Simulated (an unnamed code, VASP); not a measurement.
# AlN in two plane-wave programs, part 2 of 2

Aim: how closely do two programs agree when they are given the same cell, functional and k mesh? Of the first pair: The cell is taken from a series of runs on this material, whose earlier steps may have relaxed, scaled, displaced or heated it; both programs get it as it stands.

VASP 6.6.1 and the unnamed code.

So far: The structure; VASP: relaxation of cell and atoms, PBEsol; the unnamed code: relaxation of cell and atoms, PBEsol; Comparison; the unnamed code: relaxation, PBEsol.

## (6) VASP: single point, PBEsol, pair 2

Level of this step: PBEsol; plane waves and PAW (Al, N) (VASP).

The same cell, functional, mesh and smearing now go to VASP, with its own data sets.

The input, INCAR:

```
SYSTEM = AlN
PREC = Accurate
ENCUT = 600
EDIFF = 1E-06
NELM = 120
ISMEAR = -1
SIGMA = 0.02
LREAL = .FALSE.
ALGO = Normal
GGA = PS
NBANDS = 10
LORBIT = 11
LWAVE = .FALSE.
LCHARG = .FALSE.
ISIF = 2
LASPH = .TRUE.
GGA_COMPAT = .FALSE.
EFERMI = MIDGAP
```

The input, POSCAR:

```
AlN
1.0
    0.0000000000      2.0099151319      2.0099151319
    2.0099151319      0.0000000000      2.0099151319
    2.0099151319      2.0099151319      0.0000000000
Al N
1 1
Direct
    0.0000000000      0.0000000000      0.0000000000
    0.5000000000      0.5000000000      0.5000000000
```

The input, KPOINTS:

```
Automatic mesh
0
Gamma
12 12 12
0 0 0
```

Potentials, in the order of the species: Al and N (PBE family, release 64).

The run is started by

```bash
$ mpirun -np 1 vasp_std
```

Numbers of over 12 decimals in the logs are rounded to 6 here.

Output:

```text
[banner, memory and clock lines left out]
running    1 mpi-ranks, on    1 nodes
[...]
[... a notice as in an earlier step ...]

 LDA part: xc-table for (Slater+PW92), standard interpolation
 POSCAR, INCAR and KPOINTS ok, starting setup
[...]
entering main loop
       N       E                     dE             d eps       ncg     rms          rms(c)
DAV:   1     0.127388944080E+02    0.12739E+02   -0.45601E+03  1464   0.782E+02
DAV:   2    -0.162037297658E+02   -0.28943E+02   -0.27082E+02  1744   0.165E+02
DAV:   3    -0.170745245220E+02   -0.87079E+00   -0.86883E+00  1760   0.267E+01
DAV:   4    -0.170780484389E+02   -0.35239E-02   -0.35235E-02  1630   0.171E+00
[...]
DAV:  10    -0.154457537613E+02   -0.20660E-04   -0.55217E-05  1650   0.591E-02    0.348E-02
DAV:  11    -0.154457509164E+02    0.28449E-05   -0.79016E-06  1642   0.185E-02    0.559E-03
DAV:  12    -0.154457507456E+02    0.17084E-06   -0.30243E-07   808   0.522E-03
   1 F= -.15445751E+02 E0= -.15445751E+02  d E =0.000000E+00
```

From OUTCAR (step 6):

```text
  Total        0.4981930      0.4981930      0.4981930      0.0000000      0.0000000      0.0000000
  in kB       49.1524352     49.1524352     49.1524352      0.0000000      0.0000000      0.0000000
  external PRESSURE =      49.1524352 kB  Pullay stress =       0.0000000 kB

 POSITION                                       TOTAL-FORCE (eV/Angst)
 -----------------------------------------------------------------------------------
      0.00000      0.00000      0.00000         0.000000     -0.000000     -0.000000
      2.00992      2.00992      2.00992        -0.000000      0.000000      0.000000
 -----------------------------------------------------------------------------------
    total drift:                               -0.000000     -0.000000      0.000000

  FREE ENERGIE OF THE ION-ELECTRON SYSTEM (eV)
  ---------------------------------------------------
  free  energy   TOTEN  =       -15.4457507456 eV

  energy  without entropy=      -15.4457507456  energy(sigma->0) =      -15.44575075

[... 1 part as in an earlier step ...]

[... 2 further parts left out ...]
[key lines of the parts left out:]
E-fermi :  12.4762
```

The run ends at a pressure of 4.92 GPa.

## (7) Differences

What differs besides the data sets and the points named for the pairs above, as far as they apply: the unnamed code's pressure holds a Pulay correction, VASP's none. Total energies have different zeros and are not compared.

The two programs side by side:

```csv
quantity,unnamed code,VASP,difference
pressure (GPa),5.00,4.92,+0.08
gap on the k mesh (eV),4.727,4.723,+0.004
```

A gap on the mesh is an upper bound, since the band edges may lie between its points.

## (8) the unnamed code: relaxation, PBEsol

This run makes the geometry at which the two programs are then compared. The cell compared in this pair holds 16.80 Å³, against 16.24 Å³ for the pair before.

The structure compared here is the end of the unnamed-code relaxation.

The input, input.yaml:

```yaml
crystal:
  lattice:
    - [0.0, 2.0222552056, 2.0222552056]
    - [2.0222552056, 0.0, 2.0222552056]
    - [2.0222552056, 2.0222552056, 0.0]
  atoms:
    - { symbol: Al, position: [0.0, 0.0, 0.0] }
    - { symbol: "N", position: [0.5, 0.5, 0.5] }
kpoints:
  mp_grid: { grid: [12, 12, 12] }
scf:
  occupations: { method: fermi_dirac, width: 0.02 }
hamiltonian:
  xc: pbesol
  pseudopotentials: { kind: paw, paw: { folder: soft_1 }, xc_functional: pbe }
basis:
  ecutwfc: 600
output:
  forces: true
  stress: true
relax:
  f_tol: 0.005
  max_steps: 70
  cell: { stress_tol: 0.02, p_target: -4 }
```

The run is started by

```bash
$ dft run input.yaml --threads 4 --pin off --max-ram 10240MiB --backend cpu --events-out ev --progress --plain --runs-dir out
```

Output:

```text
[...]
Crystal: 2 atoms, lattice volume = 16.540 Å³
Basis set: ecut = 600 eV, 537 PW (Γ), exchange–correlation on 48×48×48 points (8 copies of the dense FFT grid, shifted against one another)
Bands: 8, of which v1, the nominal top of the filled ones, is band 4 counted from 1 (3 counted from 0)
Symmetry: 48 space group operations
[...]
k-points: 72 of 1728
[...]
-3.998480      -0.000000       0.000000
        0.000000      -3.998480       0.000000
        0.000000      -0.000000      -3.998480
  P = ⅓ Tr σ = -3.9985 GPa (-39.985 kbar)
--- Relaxed structure (4 steps of the walk, 4 accepted, 1 SCFs on fresh bases) ---
[...]
cell:  # Å, volume = 16.8025 Å³
    - [0, 2.032894, 2.032894]
    - [2.032894, 0, 2.032894]
    - [2.032894, 2.032894, 0]
  atoms:
    - { symbol: Al, position: [0, 0, 0] }
    - { symbol: N, position: [0.5, 0.5, 0.5] }
[key lines of the parts left out:]
SCF converged after 4 iterations
Free energy (F): -905.756311 eV
Fermi energy:    13.101917 eV
```

Together with a second run for the bands (not shown), it took 2.2 s on 4 threads of Arm Neoverse V1, shared host.

## (9) VASP: single point, PBEsol, pair 3

The same cell, functional, mesh and smearing now go to VASP, with its own data sets.

INCAR is that of step 6.

The input, POSCAR:

```
AlN
1.0
    0.0000000000      2.0328938438      2.0328938438
    2.0328938438      0.0000000000      2.0328938438
    2.0328938438      2.0328938438      0.0000000000
Al N
1 1
Direct
    0.0000000000      0.0000000000      0.0000000000
    0.5000000000      0.5000000000      0.5000000000
```

KPOINTS is that of step 6.

The run is started by

```bash
$ mpirun -np 1 vasp_std
```

Output:

```text
[... set-up lines as in an earlier step ...]
 entering main loop
       N       E                     dE             d eps       ncg     rms          rms(c)
DAV:   1     0.131773809371E+02    0.13177E+02   -0.43662E+03  1448   0.774E+02
DAV:   2    -0.161463756818E+02   -0.29324E+02   -0.28317E+02  1806   0.161E+02
DAV:   3    -0.170436599926E+02   -0.89728E+00   -0.89511E+00  1740   0.269E+01
DAV:   4    -0.170472892735E+02   -0.36293E-02   -0.36290E-02  1688   0.175E+00
[...]
DAV:  10    -0.154477493671E+02   -0.22155E-04   -0.56869E-05  1670   0.604E-02    0.319E-02
DAV:  11    -0.154477466328E+02    0.27343E-05   -0.72510E-06  1636   0.177E-02    0.567E-03
DAV:  12    -0.154477464355E+02    0.19733E-06   -0.29144E-07   828   0.510E-03
   1 F= -.15447746E+02 E0= -.15447746E+02  d E =0.000000E+00
```

From OUTCAR (step 9):

```text
  Total       -0.4332566     -0.4332566     -0.4332566     -0.0000000     -0.0000000     -0.0000000
  in kB      -41.3125159    -41.3125159    -41.3125159     -0.0000000     -0.0000000     -0.0000000
  external PRESSURE =     -41.3125159 kB  Pullay stress =       0.0000000 kB

 POSITION                                       TOTAL-FORCE (eV/Angst)
 -----------------------------------------------------------------------------------
      0.00000      0.00000      0.00000        -0.000000      0.000000      0.000000
      2.03289      2.03289      2.03289         0.000000     -0.000000     -0.000000
 -----------------------------------------------------------------------------------
    total drift:                               -0.000000     -0.000000      0.000000

  FREE ENERGIE OF THE ION-ELECTRON SYSTEM (eV)
  ---------------------------------------------------
  free  energy   TOTEN  =       -15.4477464355 eV

  energy  without entropy=      -15.4477464355  energy(sigma->0) =      -15.44774644

[... 1 part as in an earlier step ...]

[... 2 further parts left out ...]
[key lines of the parts left out:]
E-fermi :  11.8706
```

The run ends at a pressure of -4.13 GPa.

## (10) Differences

The two programs side by side:

```
              quantity  unnamed  VASP  difference
        pressure (GPa)   -4.00  -4.13       +0.13
gap on the k mesh (eV)   4.401  4.397      +0.003
```

A gap on the mesh is an upper bound, since the band edges may lie between its points.

## (11) Outcome

```yaml
difference_in_volume_relaxation_of_cell_and_atoms_pbesol: 0.041 %
difference_in_gap_on_the_k_mesh_single_point_pbesol_pair_2: 0.0041 eV
difference_in_gap_on_the_k_mesh_single_point_pbesol_pair_3: 0.0034 eV
```

**Reading.** The difference in gap on the k mesh is 0.0041 eV (single point, PBEsol, pair 2), within the 0.08 eV picked in this series as the mark of a large difference. 4 further pairs of this series are not shown here. Such differences can come from data sets, numerical settings and the points named under the comparisons, not from the functional's error against experiment.

[Lines on the potential files, build, host, timing and source positions are cut from VASP's logs without a mark.]

[Logs are printed without paths, hosts, clocks, repeated set-up lines and the standing remarks that a program may print on its own settings, such as how far it seeks lower states.]

[Hosts, paths, dates, database ids (printed as entryN), source tags and the programs' standing remarks are cut or masked in the printed files.]

[VASP runs that did not converge can be left out without a line of their own.]
